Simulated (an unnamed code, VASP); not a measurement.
# BaLiBrF2 in two plane-wave programs, part 2 of 2

One calculation is typed for both programs; each brings its own data sets. How far apart do they land? The cell is invented: As first built, before any earlier steps moved the atoms or strained the cell (in the runner's words): Br for half of the F in the BaLiF3 structure of space group Pm-3m. It may not be a known or stable phase. The two relaxations start from unlike cells of this crystal (the structure described is the unnamed code's start), so only their ends are compared.

VASP 6.6.1 and the unnamed code.

So far: The structure; VASP: relaxation of cell and atoms, LDA.

### 3. The unnamed code: relaxation of cell and atoms, LDA

Level of this step: the unnamed code beside VASP: Kohn-Sham DFT, plane waves, LDA (unnamed code).

The unnamed code runs on its default PAW (the set named soft_2) files.

Its own start cell and the same functional (in two slightly different forms), mesh and smearing now go to the unnamed code, which takes its cutoff from its data sets.

The input, input.yaml:

```yaml
crystal:
  lattice:
    - [4.2180224293, 0.0, 0.0]
    - [0.0, 4.2180224293, 0.0]
    - [0.0, 0.0, 4.2180224293]
  atoms:
    - { symbol: Ba, position: [0.0, 0.0, 0.0] }
    - { symbol: Li, position: [0.5, 0.5, 0.5] }
    - { symbol: F, position: [0.0, 0.5, 0.5] }
    - { symbol: Br, position: [0.5, 0.5, 0.0] }
    - { symbol: F, position: [0.5, 0.0, 0.5] }
kpoints:
  mp_grid: { grid: [6, 6, 6] }
scf:
  occupations: { method: gaussian, width: 0.03 }
hamiltonian:
  xc: lda
output:
  forces: true
  stress: true
relax:
  f_tol: 0.02
  max_steps: 60
  cell: {}
```

Started as:

```bash
> dft run input.yaml --threads 2 --pin off --max-ram 4096MiB --backend cpu --events-out ev --progress --plain --runs-dir out
```

Numbers of over 12 decimals in the logs are rounded to 6 here.

The log of the run:

```text
Engine: dft, aarch64-unknown-linux-gnu
Pseudopotentials: kind: paw
Pseudopotential: Ba, paw, valence charge 10, recommended cutoff 420 eV (normal), Ba.paw
Pseudopotential: Li, paw, valence charge 3, recommended cutoff 420 eV (normal), Li.paw
Pseudopotential: F, paw, valence charge 7, recommended cutoff 420 eV (normal), F.paw
Pseudopotential: Br, paw, valence charge 7, recommended cutoff 420 eV (normal), Br.paw
Functional definition: SPW92
  exchange = slater_x
  correlation = pw_c
Crystal: 5 atoms, lattice volume = 75.046 Å³
Basis set: ecut = 420 eV, 1419 PW (Γ)
Bands: 22, of which v1, the nominal top of the filled ones, is band 17 counted from 1 (16 counted from 0)
Symmetry: 16 space group operations
Space group: P4/mmm (ITA 123), of the structure as read, at distance tolerance 4.2e-5 Å
k-points: 40 of 216
Non-local potential: Ba, projectors of the file, l = 0: 3, l = 1: 2, l = 2: 2, l = 3: 2
Non-local potential: Li, projectors of the file, l = 0: 3, l = 1: 2, l = 2: 1
Non-local potential: F, projectors of the file, l = 0: 2, l = 1: 2, l = 2: 1
Non-local potential: Br, projectors of the file, l = 0: 2, l = 1: 2, l = 2: 2
PAW form: soft (Blöchl's): semilocal exchange-correlation on the pseudo side does not see the compensation charge
PAW frozen core: Ba, regenerated for the run's functional, and the local potential with it (the file was generated under x = pbe(κ = 0.804, μ = 0.219515), c = pbe(β = 0.066725))
PAW frozen core: F, regenerated for the run's functional, and the local potential with it (the file was generated under x = pbe(κ = 0.804, μ = 0.219515), c = pbe(β = 0.066725))
PAW frozen core: Br, regenerated for the run's functional, and the local potential with it (the file was generated under x = pbe(κ = 0.804, μ = 0.219515), c = pbe(β = 0.066725))
PAW one-centre angular grid: Ba, 194 points (default); XC on 64 Gauss nodes
PAW one-centre angular grid: Li, 110 points (default); XC on 64 Gauss nodes
PAW one-centre angular grid: F, 110 points (default); XC on 64 Gauss nodes
PAW one-centre angular grid: Br, 110 points (default); XC on 64 Gauss nodes
Initial density: superposition of atomic densities (neutral atoms: chi_scale 0, normalization atom), corrected by the library's trained network
Initial wavefunctions: pseudopotential atomic-orbital guess
Functional: x = slater, c = lda
SCF iter   1: F=—  HF=-10270.456475 eV  |F-HF|=—  |Δ(HF+E_count)|=         —  Δρ=1.53e-2  dr2=1.23e-1  ethr=1.77e-3  ⟨swp⟩=9.4  Hψ=5616  notcnv=0
preconditioner: auto → Resta (q_TF=auto, 2.391 Å⁻¹)  ε∞=3.8  [insulator: Δε(μ)=3.434 eV  Ē_g=13.970 eV  σ=0.030 eV  W_gap=1.00  n_scr=18 (ndim 8)  ℏωp=23.5 eV  f_vac=0.001  D(μ)=0.00/eV (n_scr^D=0)  ε∞_Penn≈3.8]
SCF iter   2: F=—  HF=-10270.420452 eV  |F-HF|=—  |Δ(HF+E_count)|=   3.60e-2  Δρ=4.91e-3  dr2=5.89e-3  ethr=3.63e-4  ⟨swp⟩=2.1  Hψ=1960  notcnv=0  defer=37
SCF iter   3: F=—  HF=-10270.418473 eV  |F-HF|=—  |Δ(HF+E_count)|=   1.98e-3  Δρ=1.81e-3  dr2=1.33e-3  ethr=1.73e-5  ⟨swp⟩=2.0  Hψ=1656  notcnv=0  defer=40
SCF iter   4: F=—  HF=-10270.418103 eV  |F-HF|=—  |Δ(HF+E_count)|=   3.71e-4  Δρ=5.29e-4  dr2=1.03e-4  ethr=3.90e-6  ⟨swp⟩=2.0  Hψ=936  notcnv=0  defer=40
SCF iter   5: F=—  HF=-10270.418082 eV  |F-HF|=—  |Δ(HF+E_count)|=   2.07e-5  Δρ=7.07e-5  dr2=3.53e-6  ethr=3.04e-7  ⟨swp⟩=2.0  Hψ=949  notcnv=0  defer=40
SCF iter   6: F=—  HF=-10270.418079 eV  |F-HF|=—  |Δ(HF+E_count)|=   2.67e-6  Δρ=9.72e-6  dr2=1.03e-7  ethr=1.04e-8  ⟨swp⟩=2.1  Hψ=1494  notcnv=0  defer=40
SCF iter   7: F=-10270.418079 eV  HF=-10270.418079 eV  |F-HF|=5.77e-10  |Δ(HF+E_count)|=   1.50e-8  Δρ=1.55e-6  dr2=2.11e-9  ethr=2.94e-10  ⟨swp⟩=5.0  Hψ=3483  notcnv=0
SCF 1 converged in 7 iterations: F = -10270.418079 eV  dr2 = 2.11e-9
  greatest PAW one-centre occupation: 1.000 electrons in one spin orbital (limit 2), on the Li atom at site 1 (counted from 0), in its partial waves of l = 0
relax step   1: F+E_penalty+E_count = -10270.41807946 eV  Δ(F+E_penalty+E_count) = +0.000e0 eV  max|allowed force component| = 2.272e-29 eV/Å  Δτ_max = 0.0000 Å  P = +9.238 GPa  Ω = 75.046 Å³  (7 SCF iters, dr2 threshold 1.00e-7 eV, accepted)
[...]
relax step   6: F+E_penalty+E_count = -10270.70522127 eV  Δ(F+E_penalty+E_count) = -4.726e-2 eV  max|allowed force component| = 4.536e-30 eV/Å  Δτ_max = 0.0000 Å  P = +0.893 GPa  Ω = 83.637 Å³  stress off target by 1.24e0 GPa  SCF on the basis re-selected at this cell (its energy is not comparable with the rows above)  (7 SCF iters)
[...]
relax step   7: F+E_penalty+E_count = -10270.70609946 eV  Δ(F+E_penalty+E_count) = -8.782e-4 eV  max|allowed force component| = 5.128e-30 eV/Å  Δτ_max = 0.0000 Å  P = +0.152 GPa  Ω = 84.693 Å³  energy of the carried Pulay correction = -2.947e-3 eV  (5 SCF iters, dr2 threshold 5.00e-7 eV, accepted)
[...]
relax step   8: F+E_penalty+E_count = -10270.70555337 eV  Δ(F+E_penalty+E_count) = +5.461e-4 eV  max|allowed force component| = 5.206e-30 eV/Å  Δτ_max = 0.0000 Å  P = -0.001 GPa  Ω = 84.922 Å³  energy of the carried Pulay correction = -3.622e-3 eV  (5 SCF iters, dr2 threshold 1.32e-7 eV, accepted)
[...]
relax step   9: F+E_penalty+E_count = -10270.70945654 eV  Δ(F+E_penalty+E_count) = -3.903e-3 eV  max|allowed force component| = 3.550e-30 eV/Å  Δτ_max = 0.0000 Å  P = +0.018 GPa  Ω = 84.922 Å³  stress off target by 3.75e-2 GPa  SCF on the basis re-selected at this cell (its energy is not comparable with the rows above)  (5 SCF iters)
basis re-selected at this cell: Δ(F+E_penalty+E_count) = -3.903e-3 eV, ΔP = +0.019 GPa vs the last step (what re-selecting the basis moved, of the pressure what is left beyond the Pulay correction that the steps carried, after the strain that the cell walked since its last selection, with what the two solves' SCF thresholds leave and, on support functions, any second-order correction that the steps lacked; it is no measure of the basis error at this ecutwfc). The dense FFT grid was sized anew with the basis: this SCF ran on 30×30×32 points, the steps before it on 30×30×30, so part of this shift can come from that change (see relax.cell in the input reference). [rest of the remark cut]
SCF converged after 5 iterations
Free energy (F): -10270.709457 eV
Harris-Foulkes:  -10270.709457 eV  (|F-HF|=3.64e-12)
Internal energy: -10270.709457 eV  (E = F + TS)
E sigma→0 (E₀):  -10270.709457 eV
Fermi energy:    6.729978 eV
--- Per-component energies (eV) ---
  E_band       = -160.491574
  E_kinetic    = 738.846948
  E_local      = -1670.466586  (includes V_loc(G=0)·N_el)
  E_nonlocal   = 250.912054
  E_hartree    = 588.569820
  E_xc         = -598.840955
  E_vxc        = -461.622865  (∫ρ·V_xc dr)
  E_paw        = -7611.074386  (= ΣΔE_a)
  E_vpaw       = -195.304703  (= ΣTr[D̂ρ^β])
  E_aug_tail   = 0.003978  (compensation charges beyond the density's cutoff)
  E_ewald      = -1969.375859
  E_core_change = 0.715530  (= ΣΔE_core)
  E_smearing   = -0.000000  (= −TS)
  E_closure    = 0.000000  (closes the sum)
  Σ components = -10270.709457   (vs F -10270.709457, Δ=0.00e0)
--- Forces (eV/Å), atoms counted from 1 ---
  atom   1  Ba    -0.00000000     0.00000000     0.00000000
  atom   2  Li     0.00000000     0.00000000     0.00000000
  atom   3  F      0.00000000     0.00000000     0.00000000
  atom   4  Br     0.00000000    -0.00000000     0.00000000
  atom   5  F      0.00000000    -0.00000000     0.00000000
  max |Σ_I F_I| component: 1.38e-29 eV/Å
--- Stress (GPa, compression-positive) ---
        0.008273       0.000000       0.000000
        0.000000       0.008273       0.000000
        0.000000       0.000000       0.037484
  P = ⅓ Tr σ = 0.0180 GPa (0.180 kbar)
--- Relaxed structure (7 steps of the walk, 7 accepted, 2 SCFs on fresh bases) ---
  F+E_penalty+E_count = -10270.70945654 eV   max|allowed force component| = 3.550e-30 eV/Å   (the final SCF, on the basis selected at the relaxed cell)
  cell:  # Å, volume = 84.9216 Å³
    - [4.334950, 0, 0.0]
    - [0, 4.334950, 0.0]
    - [0.0, 0.0, 4.519081]
  atoms:
    - { symbol: Ba, position: [0, 0, 0.0] }
    - { symbol: Li, position: [0.5, 0.5, 0.5] }
    - { symbol: F, position: [0, 0.5, 0.5] }
    - { symbol: Br, position: [0.5, 0.5, 0.0] }
    - { symbol: F, position: [0.5, 0, 0.5] }
```

Wall time 18 s (2 threads of Arm Neoverse V1, shared host); peak memory 0.39 GiB.

### 4. Side by side

Known differences besides the potentials themselves: the cutoff is 420 eV in the unnamed code and 750 eV in VASP; VASP's log shows a relativistic correction to its local exchange, the unnamed code's none; the unnamed code adds a Pulay correction to the stress that steers its cell, VASP none. Total energies have different zeros and are not compared.

Both answers:

```csv
quantity,unnamed code,VASP,difference
volume (Å³),84.92,85.76,-0.98 %
"edge a after relaxation, in the typed setting (Å)",4.335,4.354,-0.45 %
"edge c after relaxation, in the typed setting (Å)",4.519,4.523,-0.08 %
```

### 5. What came out

```yaml
difference_in_volume_relaxation_of_cell_and_atoms_lda: -0.98 %
```

**Reading.** The difference in volume is -0.98 % (relaxation of cell and atoms, LDA), within the 1.2 % picked in this series as the mark of a large difference, as far as the stopping tolerances let one tell. How closely two codes agree says nothing of how well the functional describes the real material.

[Lines on the potential files, build, host, timing and source positions are cut from VASP's logs without a mark.]

[Logs are printed without paths, hosts, clocks, repeated set-up lines and the standing remarks that a program may print on its own settings, such as how far it seeks lower states.]

[Hosts, paths, dates, database ids (printed as entryN), source tags and the programs' standing remarks are cut or masked in the printed files.]

[VASP runs that did not converge can be left out without a line of their own.]
